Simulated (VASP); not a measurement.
**Hf2CO2: single point with PBE+D3(BJ)**

Slab: Hf2CO2, a slab with vacuum.

```
Hf C O
1.0
     3.26040    0.00000    0.00000
    -1.63020    2.82359    0.00000
     0.00000    0.00000   34.00000
Hf C O
2 1 2
Direct
  0.33333 0.66667 0.54047
  0.66667 0.33333 0.45953
  0.00000 0.00000 0.50000
  0.66667 0.33333 0.56808
  0.33333 0.66667 0.43192
```

The cell was built by a generator and needn't be a form met in nature.

```yaml
Program: VASP 6.6.1
Task: single point
Functional: PBE
Dispersion: D3(BJ)
Potentials_or_basis: VASP PAW PBE potentials, release 64 (Hf_pv, C, O)
Cutoff: 520 eV
k_mesh: 9 × 9 × 1
Occupations: gaussian, width 0.02 eV
Spin: no spin polarisation
Dipole_correction: yes
Further_INCAR_settings: ALGO = Fast; EDIFF = 1e-06; NBANDS = 26
```

```yaml
Largest_force: 0.175 eV/Å
Band_gap_on_the_k_mesh: 1.03 eV, indirect (least direct gap 2.16 eV)
Dispersion_energy_per_atom: -0.186 eV
```

Forces on the atoms (eV/Å):
```
Hf   0.000  0.000  0.085
Hf   0.000  0.000 -0.085
C    0.000  0.000  0.000
O    0.000  0.000 -0.175
O    0.000  0.000  0.175
```

Levels at points of the mesh, in eV from the valence-band top:
```csv
k point,band 16,band 17,band 18,band 19,band 20,band 21
"(0.00, 0.00, 0.00)",-1.42,0.00,0.00,2.30,2.30,2.62
```

Wall time 2.2 min on 1 thread of Intel(R) Xeon(R) Platinum 8375C CPU @ 2.90GHz (Ice Lake), on a shared host, peak memory 0.44 GiB.

Caveat: spin-orbit coupling is left out, which moves the levels of the heavy elements. Expect the measured gap to be larger: semilocal functionals such as PBE lack the derivative discontinuity.
